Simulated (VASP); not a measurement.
```
CELL_PARAMETERS angstrom
      0.00000     3.20350     3.20350
      3.20350     0.00000     3.20350
      3.20350     3.20350     0.00000
ATOMIC_POSITIONS crystal
  Mg 0.25000 0.25000 0.25000
  Mg 0.73439 0.73439 0.76561
  Ge 0.00000 0.00000 0.00000
```

The numbers are results of PBE GGA, VASP's PBE PAW potentials (set 64) (plane waves; VASP 6.6.1), not measurements. Run with 480 eV cut-off, 6×6×6 Γ-centred mesh, Gaussian smearing of 0.050 eV, potentials Mg Ge_d.

Problem. What does the run give for the energy per atom (σ→0), largest force?

Solution. 
| Property | Value |
|---|---|
| energy per atom (σ→0) | -2.772 eV/atom |
| largest force | 0.396 eV/Å |

Only differences to runs with the same potentials and settings are physical.

The compound is Mg2Ge in the antifluorite structure. This cell was strained or had an atom moved on purpose.
